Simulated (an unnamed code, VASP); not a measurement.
**One calculation of SnHSeS, two programs**

```
Sn S Se H
1.0
     3.67026    0.00000    0.00000
    -1.83513    3.17854    0.00000
     0.00000    0.00000   20.33300
Sn S Se H
1 1 1 1
Direct
  0.00000 0.00000 0.28263
  0.33333 0.66667 0.36065
  0.33333 0.66667 0.19672
  0.44444 0.55556 0.41278
```

Alike in both runs: task single point; functional PBE; dispersion D3(BJ); k mesh 9 × 9 × 1; occupations gaussian, width 0.05 eV; collinear spin.

|  | VASP | unnamed code |
| --- | --- | --- |
| version | VASP 6.6.1 | unnamed code |
| potentials or method | VASP PAW PBE potentials, release 64 (Sn_d, S, Se, H) | scalar-relativistic, plane waves, PAW |
| plane-wave cutoff (eV) | 520 | 420 |
| valence electrons in the cell | 27 | 37 |

The unnamed code gave:

- gap on the k mesh at the Fermi level (eV): none
- rms of the force components (eV/Å): 1.134
- net moment per atom (μB): 0.00

Question: What did VASP give for the same quantities?

Answer: gap on the k mesh at the Fermi level (eV): none; rms of the force components (eV/Å): 1.110; net moment per atom (μB): 0.00.

Atom by atom the forces differ by 0.045 eV/Å (rms over components). A gap of «none» marks a metal or a gap that the smearing closes. With one functional, cell and mesh, what is left measures potentials, basis and numerics. The two sets of potentials don't hold the same shells in valence. The unnamed code warned: «seeded_moment_not_kept».

How long it took:

- unnamed code: 47 s of wall time on 1 thread of an Arm Neoverse V2, started by `dft run input.yaml --threads 1 --pin off --max-ram 3072MiB --backend cpu --events-out ev --progress --plain --runs-dir out`.

Each run was timed once on a shared host, so it is rough. A time includes anything else that the run computed. The unnamed code was a development build. These times show the scale of the cost.
